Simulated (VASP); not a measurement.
The input files of a VASP run:

KPOINTS:
```
Automatic mesh
0
Monkhorst-Pack
6 5 3
0 0 0
```

### POSCAR
```
HfO2
1
    0.0000000000     2.5908000000     2.5908000000
    2.5908000000     0.0000000000     2.5908000000
    2.5908000000     2.5908000000     0.0000000000
Hf O
1 2
Direct
  0.0000000000   0.0000000000   0.0000000000
  0.2500000000   0.2500000000   0.2500000000
  0.7500000000   0.7500000000   0.7500000000
```

**INCAR**
```
SYSTEM = HfO2
PREC = Accurate
ENCUT = 520
EDIFF = 1E-6
NELM = 100
ALGO = Normal
LREAL = .FALSE.
LASPH = .TRUE.
ISMEAR = 0
SIGMA = 0.05
GGA = PE
LMAXMIX = 6
LWAVE = .FALSE.
LCHARG = .FALSE.
ISIF = 2
```

POTCAR, in this order: Hf_pv O (PBE.64 set). Program: vasp_std.

What VASP printed:

standard output:
```
 POSCAR found type information on POSCAR HfO
 POSCAR found :  2 types and       3 ions
 Reading from existing POTCAR
 Reading from existing POTCAR
 LDA part: xc-table for (Slater+PW92), standard interpolation

 -----------------------------------------------------------------------------
|                                                                             |
|           W    W    AA    RRRRR   N    N  II  N    N   GGGG   !!!           |
|           W    W   A  A   R    R  NN   N  II  NN   N  G    G  !!!           |
|           W    W  A    A  R    R  N N  N  II  N N  N  G       !!!           |
|           W WW W  AAAAAA  RRRRR   N  N N  II  N  N N  G  GGG   !            |
|           WW  WW  A    A  R   R   N   NN  II  N   NN  G    G                |
|           W    W  A    A  R    R  N    N  II  N    N   GGGG   !!!           |
|                                                                             |
|     Your reciprocal lattice and k-lattice belong to different lattice       |
|     classes:                                                                |
|                                                                             |
|        The reciprocal lattice is body-centered cubic,                       |
|        whereas your k-lattice is triclinic.                                 |
|                                                                             |
|     Results are often still useful ...                                      |
|                                                                             |
 -----------------------------------------------------------------------------

 POSCAR, INCAR and KPOINTS ok, starting setup
 WAVECAR not read
 entering main loop
       N       E                     dE             d eps       ncg     rms          rms(c)
DAV:   1     0.102586088176E+03    0.10259E+03   -0.12845E+04  1350   0.143E+03
DAV:   2    -0.318573185024E+02   -0.13444E+03   -0.13079E+03  1693   0.321E+02
DAV:   3    -0.360455239214E+02   -0.41882E+01   -0.41842E+01  1805   0.556E+01
DAV:   4    -0.360696939190E+02   -0.24170E-01   -0.24167E-01  1672   0.464E+00
DAV:   5    -0.360699175526E+02   -0.22363E-03   -0.22363E-03  1770   0.401E-01    0.420E+01
DAV:   6    -0.303252533044E+02    0.57447E+01   -0.32092E+01  1602   0.382E+01    0.393E+01
DAV:   7    -0.301995617881E+02    0.12569E+00   -0.90290E-01  1679   0.859E+00    0.275E+01
DAV:   8    -0.301663936823E+02    0.33168E-01   -0.34005E-01  1749   0.588E+00    0.630E+00
DAV:   9    -0.301504255516E+02    0.15968E-01   -0.57790E-02  1602   0.221E+00    0.166E+00
DAV:  10    -0.301505797135E+02   -0.15416E-03   -0.48762E-03  1953   0.541E-01    0.320E-01
DAV:  11    -0.301505494240E+02    0.30290E-04   -0.29372E-04  1588   0.138E-01    0.224E-01
DAV:  12    -0.301505659533E+02   -0.16529E-04   -0.63042E-05  1778   0.590E-02    0.600E-02
DAV:  13    -0.301505668575E+02   -0.90424E-06   -0.21352E-06  1532   0.114E-02
   1 F= -.30150567E+02 E0= -.30150567E+02  d E =-.385365E-17
```

OUTCAR:
```
------------------------ aborting loop because EDIFF is reached ----------------------------------------
  FORCE on cell =-STRESS in cart. coord.  units (eV):
  Direction    XX          YY          ZZ          XY          YZ          ZX
  --------------------------------------------------------------------------------------
  Total       -3.0535024     -3.0535024     -3.0535024     -0.0000000     -0.0000000      0.0000000
  in kB     -140.6621299   -140.6621299   -140.6621299     -0.0000000     -0.0000000      0.0000000
  external PRESSURE =    -140.6621299 kB  Pullay stress =       0.0000000 kB
  volume of cell :       34.78
      direct lattice vectors                 reciprocal lattice vectors
     0.000000000  2.590800000  2.590800000    -0.192990582  0.192990582  0.192990582
     2.590800000  0.000000000  2.590800000     0.192990582 -0.192990582  0.192990582
     2.590800000  2.590800000  0.000000000     0.192990582  0.192990582 -0.192990582
 POSITION                                       TOTAL-FORCE (eV/Angst)
 -----------------------------------------------------------------------------------
      0.00000      0.00000      0.00000         0.000000      0.000000     -0.000000
      1.29540      1.29540      1.29540         0.000000     -0.000000      0.000000
      3.88620      3.88620      3.88620        -0.000000      0.000000     -0.000000
 -----------------------------------------------------------------------------------
    total drift:                                0.000000      0.000000      0.000000
  FREE ENERGIE OF THE ION-ELECTRON SYSTEM (eV)
  ---------------------------------------------------
  free  energy   TOTEN  =       -30.1505668575 eV

  energy  without entropy=      -30.1505668575  energy(sigma->0) =      -30.15056686
```
(Selected blocks of OUTCAR.)

### Question
Read input and log: which fault does this run have?
A. NSW is too small for the relaxation to finish
B. the Γ-only program was given a k-mesh
C. LDA potentials were taken and GGA is not set, so the run is LDA and not PBE
D. the mesh has unequal divisions along equivalent axes and breaks the lattice's symmetry

### Answer
D, the mesh has unequal divisions along equivalent axes and breaks the lattice's symmetry. The run ends without an error. Against the sound run, the energy per atom (σ→0) is nearly the same; the pressure falls by 0.01 GPa; the band gap, read only at the mesh's own k-points, comes out 0.29 eV larger, because this mesh misses X, where the sound run has both band edges. The bands themselves hardly change.

To mend it, correct KPOINTS.
**KPOINTS**
```
Automatic mesh
0
Gamma
6 6 6
0 0 0
```
The mended run (PBE GGA, plane waves, VASP's PBE PAW potentials (set 64)) converges, and its OSZICAR ends with
```
   1 F= -.30151329E+02 E0= -.30151329E+02  d E =-.101894E-10
```

The compound is HfO2 in the fluorite structure, the high-temperature cubic form, which is unstable at 0 K; the monoclinic form is the stable one. The cell was not relaxed at this level.
